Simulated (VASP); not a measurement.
VASP ran on this input.

### POSCAR
```
AgBr
1
    0.0000000000     2.8878757119     2.8012394405
    2.8878757119     0.0000000000     2.8012394405
    2.8878757119     2.8878757119     0.0000000000
Ag Br
1 1
Direct
  0.0000000000   1.0000000000   0.0000000000
  0.5000000000   0.5000000000   0.5000000000
```

INCAR:
```
! general
SYSTEM  = AgBr
PREC    = Accurate
ENCUT   = 480   ! plane-wave cut-off (eV)
LREAL   = .FALSE.   ! projection in real space or not
LASPH   = .TRUE.   ! aspherical one-centre terms

! electronic loop
EDIFF   = 1E-7
NELM    = 100   ! most electronic steps
ALGO    = Normal   ! blocked Davidson
LMAXMIX = 4   ! l cut-off of mixed one-centre charges
LMIXTAU = .TRUE.

! smearing
ISMEAR  = 0   ! Gaussian
SIGMA   = 0.05

! functional
METAGGA = R2SCAN

! ions
ISIF    = 2

! output
LWAVE   = .FALSE.
LCHARG  = .FALSE.
```

**KPOINTS**
```
Regular mesh
0
Gamma
  8 8 8
0 0 0
```

POTCAR, in this order: Ag Br (PBE.64 set). Program: vasp_std.

Q: Write an equivalent input for the unnamed code.

A: One equivalent input (not run):
Unnamed-code input:
```yaml
crystal:
  lattice:
    - [0.0000000, 2.8878757, 2.8012394]
    - [2.8878757, 0.0000000, 2.8012394]
    - [2.8878757, 2.8878757, 0.0000000]
  atoms:
    - { symbol: Ag, position: [0.0000000, 1.0000000, 0.0000000] }
    - { symbol: Br, position: [0.5000000, 0.5000000, 0.5000000] }
kpoints:
  mp_grid: { grid: [8, 8, 8] }
hamiltonian:
  xc: r2scan
  pseudopotentials: { kind: paw }
scf:
  occupations: { method: gaussian, width: 0.05 }
  max_iter: 100
output: { forces: true, stress: true, eigenvalues: true }
```
The two are equivalent in intent, not identical: each code has its own PAW files, so the cut-off isn't converted (ENCUT is set for VASP's; basis.ecutwfc is left out, and the unnamed code then takes the one that its files recommend); the unnamed code stops its SCF on the density residual and VASP on the energy change (EDIFF).

The compound is AgBr in the rock salt structure. This cell was strained or had an atom moved on purpose.
